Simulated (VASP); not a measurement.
Calculation: PBEsol GGA, VASP's PBE PAW potentials (set 64) (plane waves; VASP).

VASP input:

INCAR:
```
# general
SYSTEM   =  TiN
PREC     =  Accurate
ENCUT    =  520
LREAL    =  .FALSE.   # projection in real space or not
LASPH    =  .TRUE.   # aspherical one-centre terms

# electronic loop
EDIFF    =  1E-7
NELM     =  100   # most electronic steps
ALGO     =  Normal
LMAXMIX  =  4

# smearing
ISMEAR   =  -5

# functional
GGA      =  PS   # PBEsol

# ions
ISIF     =  2   # forces and stress, cell fixed

# output
LWAVE    =  .FALSE.
LCHARG   =  .TRUE.
LORBIT   =  11   # lm-projected
NEDOS    =  601   # DOS grid
```

File KPOINTS:
```
Automatic
0
Gamma
 17 17 17
```

### POSCAR
```
TiN
1.0
  0.0000000000   2.1031677039   2.1031677039
  2.1031677039   0.0000000000   2.1031677039
  2.1031677039   2.1031677039   0.0000000000
Ti N
1 1
Cartesian
  0.0000000000   0.0000000000   0.0000000000
  2.1031677039   2.1031677039   2.1031677039
```

POTCAR, in this order: Ti_sv N (PBE.64 set). Program: vasp_std.

The run wrote:

**OSZICAR**
```
       N       E                     dE             d eps       ncg     rms          rms(c)
DAV:   1     0.143742191183E+03    0.14374E+03   -0.90030E+03  3960   0.169E+03
DAV:   2    -0.127864235456E+02   -0.15653E+03   -0.15033E+03  4168   0.422E+02
DAV:   3    -0.250773890877E+02   -0.12291E+02   -0.12039E+02  4776   0.117E+02
DAV:   4    -0.257078506878E+02   -0.63046E+00   -0.62598E+00  5520   0.251E+01
DAV:   5    -0.257249890891E+02   -0.17138E-01   -0.17144E-01  5112   0.369E+00    0.193E+01
DAV:   6    -0.210677028399E+02    0.46573E+01   -0.29368E+01  4800   0.716E+01    0.675E+00
DAV:   7    -0.208154373503E+02    0.25227E+00   -0.29292E+00  4592   0.222E+01    0.516E+00
DAV:   8    -0.208836494946E+02   -0.68212E-01   -0.11014E+00  4240   0.152E+01    0.433E+00
DAV:   9    -0.207849681326E+02    0.98681E-01   -0.26596E-01  4212   0.816E+00    0.102E+00
DAV:  10    -0.207840715271E+02    0.89661E-03   -0.84615E-02  4296   0.433E+00    0.768E-01
DAV:  11    -0.207809848928E+02    0.30866E-02   -0.13333E-02  4308   0.171E+00    0.109E-01
DAV:  12    -0.207809294588E+02    0.55434E-04   -0.90824E-04  5952   0.453E-01    0.395E-02
DAV:  13    -0.207809292985E+02    0.16036E-06   -0.10505E-04  5004   0.152E-01    0.970E-03
DAV:  14    -0.207809292077E+02    0.90771E-07   -0.37264E-06  4500   0.224E-02    0.164E-03
DAV:  15    -0.207809292330E+02   -0.25256E-07   -0.35063E-07  4544   0.908E-03
   1 F= -.20780929E+02 E0= -.20780929E+02  d E =0.000000E+00
```

### OUTCAR
```
------------------------ aborting loop because EDIFF is reached ----------------------------------------
  FORCE on cell =-STRESS in cart. coord.  units (eV):
  Direction    XX          YY          ZZ          XY          YZ          ZX
  --------------------------------------------------------------------------------------
  Total       -0.0048140     -0.0048140     -0.0048140      0.0000000      0.0000000      0.0000000
  in kB       -0.4145389     -0.4145389     -0.4145389      0.0000000      0.0000000      0.0000000
  external PRESSURE =      -0.4145389 kB  Pullay stress =       0.0000000 kB
  volume of cell :       18.61
      direct lattice vectors                 reciprocal lattice vectors
     0.000000000  2.103167704  2.103167704    -0.237736629  0.237736629  0.237736629
     2.103167704  0.000000000  2.103167704     0.237736629 -0.237736629  0.237736629
     2.103167704  2.103167704  0.000000000     0.237736629  0.237736629 -0.237736629
 POSITION                                       TOTAL-FORCE (eV/Angst)
 -----------------------------------------------------------------------------------
      0.00000      0.00000      0.00000        -0.000000      0.000000      0.000000
      2.10317      2.10317      2.10317         0.000000     -0.000000     -0.000000
 -----------------------------------------------------------------------------------
    total drift:                                0.000000     -0.000000     -0.000000
  FREE ENERGIE OF THE ION-ELECTRON SYSTEM (eV)
  ---------------------------------------------------
  free  energy   TOTEN  =       -20.7809292330 eV

  energy  without entropy=      -20.7809292330  energy(sigma->0) =      -20.78092923

 total charge

# of ion       s       p       d       tot
------------------------------------------
    1        2.191   6.246   2.009  10.445
    2        1.241   2.508   0.000   3.749
--------------------------------------------------
tot          3.432   8.754   2.009  14.194
```
(Selected blocks of OUTCAR.)

For a metal the tetrahedron method with Blöchl corrections gives inexact stress and forces.

The compound is TiN in the rock salt structure. It was relaxed first. The electron count is odd and the run is not spin-polarised, which forces a metal.
